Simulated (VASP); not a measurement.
OSZICAR of a VASP run on ZnS (space group F-43m) with ENCUT = 180 eV:

OSZICAR:
```
       N       E                     dE             d eps       ncg     rms          rms(c)
DAV:   1     0.424262858540E+02    0.42426E+02   -0.52804E+03   510   0.664E+02
DAV:   2    -0.569778899751E+01   -0.48124E+02   -0.47069E+02   609   0.159E+02
DAV:   3    -0.715665873344E+01   -0.14589E+01   -0.14572E+01   554   0.298E+01
DAV:   4    -0.716405147019E+01   -0.73927E-02   -0.73923E-02   584   0.222E+00
DAV:   5    -0.716410821158E+01   -0.56741E-04   -0.56741E-04   569   0.187E-01    0.124E+01
DAV:   6    -0.625287303242E+01    0.91124E+00   -0.34141E+00   574   0.509E+01    0.794E+00
DAV:   7    -0.629000980317E+01   -0.37137E-01   -0.53733E-01   504   0.472E+00    0.399E+00
DAV:   8    -0.628889198465E+01    0.11178E-02   -0.30801E-02   544   0.275E+00    0.681E-01
DAV:   9    -0.628840154793E+01    0.49044E-03   -0.42446E-03   549   0.116E+00    0.204E-01
DAV:  10    -0.628852481863E+01   -0.12327E-03   -0.81018E-04   594   0.348E-01    0.952E-02
DAV:  11    -0.628852855177E+01   -0.37331E-05   -0.21171E-04   524   0.223E-01    0.142E-02
DAV:  12    -0.628853083446E+01   -0.22827E-05   -0.13653E-05   514   0.283E-02    0.566E-03
DAV:  13    -0.628853117858E+01   -0.34411E-06   -0.49261E-07   397   0.103E-02
   1 F= -.62885312E+01 E0= -.62885312E+01  d E =-.269022E-11
```

Task: Which electronic solver shows in the log?

Result: It is blocked Davidson (ALGO = Normal, or the opening steps of other solvers). The INCAR had ALGO = Normal.

Task: Can the final energy be trusted as converged?

Result: Only in the electronic loop, which met its threshold. The plane-wave cutoff of 180 eV is far too low for Zn's 3d states, so the energy isn't converged with the basis and shouldn't be used as a result. It stopped with EDIFF = 1E-6, NELM = 100 (PBEsol GGA, plane waves, VASP's PBE PAW potentials (set 64)).

The structure comes from a computed database's ZnS entry; how it stands against other phases isn't given here. The cell was not relaxed at this level, and its volume differs by -4.4 % from that of the base run's cell. The run is one of a series of settings (ENCUT = 180 against 300 eV in the base run, and the lattice scaled by 0.985), some of them coarse on purpose.
